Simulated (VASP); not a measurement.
Here is the system:

```yaml
crystal:
  lattice:
    - [4.50531, 0.00000, 0.00000]
    - [0.00000, 4.50531, 0.00000]
    - [0.00000, 0.00000, 3.17671]
  atoms:
    - { symbol: Ir, position: [0.51134, 0.50339, 0.51688] }
    - { symbol: Ir, position: [0.98485, 0.99139, 0.96863] }
    - { symbol: O, position: [0.67168, 0.70603, 0.00008] }
    - { symbol: O, position: [0.30689, 0.30166, 0.02213] }
    - { symbol: O, position: [0.82003, 0.17564, 0.47835] }
    - { symbol: O, position: [0.20522, 0.82190, 0.51392] }
```

Level of theory: PBE GGA, VASP's PBE PAW potentials (set 64) (plane waves; VASP). Numerical set-up: 400 eV cut-off, 5×5×7 Γ-centred mesh, Fermi-Dirac smearing of 0.10 eV, potentials Ir O.

At this cut-off the stress carries a Pulay error, which pulls relaxed volumes low.

**Question.** Give the stress tensor in GPa (positive for a compressed cell).

**Answer.** 
```
 0.49   0.82  -0.88
 0.82   1.26   3.77
-0.88   3.77   8.18
```
The pressure is its mean diagonal, 3.31 GPa.

The structure comes from a computed database's IrO2 entry; how it stands against other phases isn't given here. The cell was not relaxed at this level.
